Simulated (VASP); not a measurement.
OSZICAR of a VASP run on Er (hcp):

File OSZICAR:
```
       N       E                     dE             d eps       ncg     rms          rms(c)
DAV:   1     0.474810018462E+02    0.47481E+02   -0.86618E+03  2773   0.137E+03
DAV:   2    -0.729328790879E+01   -0.54774E+02   -0.53246E+02  2811   0.552E+02
DAV:   3    -0.975726940585E+01   -0.24640E+01   -0.22985E+01  2995   0.618E+01
DAV:   4    -0.984630565764E+01   -0.89036E-01   -0.87045E-01  2958   0.103E+01
DAV:   5    -0.985004891961E+01   -0.37433E-02   -0.37460E-02  2847   0.213E+00    0.254E+01
DAV:   6    -0.984490484059E+01    0.51441E-02   -0.30363E-02  2830   0.325E+00    0.151E+01
DAV:   7    -0.985401512820E+01   -0.91103E-02   -0.53072E-02  2716   0.429E+00    0.367E-01
DAV:   8    -0.985368244119E+01    0.33269E-03   -0.34440E-03  2690   0.840E-01    0.832E-02
DAV:   9    -0.985368122472E+01    0.12165E-05   -0.19730E-04  2840   0.198E-01    0.301E-02
DAV:  10    -0.985367674352E+01    0.44812E-05   -0.20547E-05  2824   0.573E-02    0.362E-02
DAV:  11    -0.985367701243E+01   -0.26892E-06   -0.76751E-07  1607   0.151E-02
   1 F= -.98536770E+01 E0= -.98552261E+01  d E =-.985368E+01
```

Task: Which electronic solver shows in the log?

Result: It is blocked Davidson (ALGO = Normal, or the opening steps of other solvers). The INCAR had ALGO = Normal.

Task: Can the final energy be trusted as converged?

Result: The calculation finished and met its thresholds. It stopped with EDIFF = 1E-6, NELM = 100, NSW = 60 and EDIFFG = -0.01 after 1 ionic step (PBEsol GGA, plane waves, VASP's PBE PAW potentials (set 64)). The 4f electrons are frozen in the core of the lanthanide potential, so the 4f levels and their magnetism are missing from this metal's bands.

The compound is Er in the hcp structure. It was relaxed first. The start is the result of an earlier pass.
